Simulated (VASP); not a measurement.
These are PBE GGA, VASP's PBE PAW potentials (set 64) (plane waves; VASP) values and carry that method's errors.

VASP input:

POSCAR:
```
Er
1
    1.7914734338    -3.1029225618    -0.0000000000
    1.7914734338     3.1029225618    -0.0000000000
    0.0000000000    -0.0000000000     5.5347515766
Er
2
Direct
  0.2775130263   0.6108470263   0.2500000000
  0.6666670000   0.3333330000   0.7500000000
```

**KPOINTS**
```
Automatic mesh
0
Gamma
 12 12 6
0 0 0
```

INCAR:
```
# general
SYSTEM   =  Er
PREC     =  Accurate
ENCUT    =  480
LREAL    =  .False.
LASPH    =  .True.

# electronic loop
EDIFF    =  1E-7
NELM     =  100
ALGO     =  Normal
LMAXMIX  =  6

# smearing
ISMEAR   =  1
SIGMA    =  0.1

# functional
GGA      =  PE

# ions
ISIF     =  2

# output
LWAVE    =  .False.
LCHARG   =  .False.
```

POTCAR, in this order: Er_3 (PBE.64 set). Program: vasp_std.

Output

### OSZICAR
```
       N       E                     dE             d eps       ncg     rms          rms(c)
DAV:   1     0.453299260049E+02    0.45330E+02   -0.84275E+03 13066   0.130E+03
DAV:   2    -0.641968121202E+01   -0.51750E+02   -0.50389E+02 12940   0.529E+02
DAV:   3    -0.885368976167E+01   -0.24340E+01   -0.22976E+01 13982   0.582E+01
DAV:   4    -0.895830554994E+01   -0.10462E+00   -0.99096E-01 14083   0.103E+01
DAV:   5    -0.896330433651E+01   -0.49988E-02   -0.49593E-02 13331   0.179E+00    0.246E+01
DAV:   6    -0.895804606523E+01    0.52583E-02   -0.32554E-02 12947   0.341E+00    0.146E+01
DAV:   7    -0.896726877699E+01   -0.92227E-02   -0.55122E-02 12534   0.444E+00    0.373E-01
DAV:   8    -0.896705640106E+01    0.21238E-03   -0.36075E-03 12564   0.865E-01    0.932E-02
DAV:   9    -0.896706530685E+01   -0.89058E-05   -0.20743E-04 13195   0.203E-01    0.328E-02
DAV:  10    -0.896705902124E+01    0.62856E-05   -0.27179E-05 13052   0.664E-02    0.430E-02
DAV:  11    -0.896705996801E+01   -0.94678E-06   -0.23789E-06 12844   0.198E-02    0.373E-03
DAV:  12    -0.896706023331E+01   -0.26529E-06   -0.11706E-07  7688   0.673E-03    0.196E-03
DAV:  13    -0.896706017606E+01    0.57252E-07   -0.47918E-08  6963   0.111E-02
   1 F= -.89670602E+01 E0= -.89673781E+01  d E =0.953907E-03
```

**OUTCAR**
```
------------------------ aborting loop because EDIFF is reached ----------------------------------------
  FORCE on cell =-STRESS in cart. coord.  units (eV):
  Direction    XX          YY          ZZ          XY          YZ          ZX
  --------------------------------------------------------------------------------------
  Total       -0.0039253     -0.0369948      0.2213368     -0.2661456      0.0000000      0.0000000
  in kB       -0.1022043     -0.9632561      5.7630826     -6.9297958      0.0000000      0.0000000
  external PRESSURE =       1.5658741 kB  Pullay stress =       0.0000000 kB
  volume of cell :       61.53
      direct lattice vectors                 reciprocal lattice vectors
     1.791473434 -3.102922562  0.000000000     0.279099869 -0.161138407  0.000000000
     1.791473434  3.102922562  0.000000000     0.279099869  0.161138407  0.000000000
     0.000000000  0.000000000  5.534751577     0.000000000  0.000000000  0.180676583
 POSITION                                       TOTAL-FORCE (eV/Angst)
 -----------------------------------------------------------------------------------
      1.59147      1.03431      1.38369         0.307119     -0.050788      0.000000
      1.79147     -1.03431      4.15106        -0.307119      0.050788      0.000000
 -----------------------------------------------------------------------------------
    total drift:                               -0.000001      0.000000     -0.000000
  FREE ENERGIE OF THE ION-ELECTRON SYSTEM (eV)
  ---------------------------------------------------
  free  energy   TOTEN  =        -8.9670601761 eV

  energy  without entropy=       -8.9680140826  energy(sigma->0) =       -8.96737814
```
(Selected blocks of OUTCAR.)

The 4f electrons are frozen in the core of the lanthanide potential, so 4f levels, which can set the real gap, and their magnetism are missing.

The compound is Er in the hcp structure. This cell was strained or had an atom moved on purpose.
